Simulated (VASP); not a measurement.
All values below come from PBEsol GGA, VASP's PBE PAW potentials (set 64) (plane waves; VASP).

VASP input:

### POSCAR
```
HgTe
1
   -0.0000000000     2.8590074431     2.8590074431
    2.8590074431    -0.0000000000     2.8590074431
    2.8590074431     2.8590074431    -0.0000000000
Hg Te
1 1
Direct
  0.0000000000   0.0000000000   0.0000000000
  0.2500000000   0.2500000000   0.2500000000
```

**INCAR**
```
SIGMA  =  0.05   # width (eV)
ISMEAR  =  0
LASPH  =  T   # aspherical one-centre terms
PREC  =  Accurate
IBRION  =  2   # conjugate gradients
NSW  =  40   # most ionic steps
ISIF  =  3   # ions, shape and volume
LWAVE  =  F
ALGO  =  Normal   # blocked Davidson
EDIFFG  =  -0.02   # ionic stop
SYSTEM  =  HgTe
ENCUT  =  500
GGA  =  PS
LCHARG  =  F
LREAL  =  F   # projection in real space or not
LMAXMIX  =  6
NELM  =  100   # most electronic steps
EDIFF  =  1E-6
PSTRESS  =  450
```

File KPOINTS:
```
Automatic mesh
0
Gamma
8 8 8
0 0 0
```

POTCAR, in this order: Hg Te (PBE.64 set). Program: vasp_std.

Unless said otherwise, spin-orbit coupling is left out, though it shifts the bands of the heavy elements here.

Problem. Predict the energy per atom (σ→0) and band gap (on the k-mesh).

Solution. 
| Property | Value |
|---|---|
| energy per atom (σ→0) | -1.122 eV/atom |
| band gap (on the k-mesh) | 0.16 eV |

OSZICAR (F and E0 in the last line are enthalpies: they include the pressure–volume term, which the energy in the table leaves out):
```
...
DAV:   6    -0.228643183381E+01    0.33498E+00   -0.70586E-01   884   0.142E+01    0.124E+01
DAV:   7    -0.224814948095E+01    0.38282E-01   -0.23564E-01   849   0.449E+00    0.264E+00
DAV:   8    -0.224348036908E+01    0.46691E-02   -0.32586E-02   809   0.273E+00    0.113E+00
DAV:   9    -0.224315550432E+01    0.32486E-03   -0.21644E-03   834   0.415E-01    0.318E-01
DAV:  10    -0.224314500355E+01    0.10501E-04   -0.14635E-04   904   0.117E-01    0.624E-02
DAV:  11    -0.224314668084E+01   -0.16773E-05   -0.20780E-05   848   0.532E-02    0.211E-02
DAV:  12    -0.224314598775E+01    0.69310E-06   -0.30429E-06   839   0.220E-02
   1 F= 0.10884226E+02 E0= 0.10884234E+02  d E =0.108842E+02
```

The compound is HgTe in the zinc blende structure, which is hypothetical at this pressure: real HgTe changes to other structures at far lower pressures. It was relaxed first under an external pressure of 45 GPa.
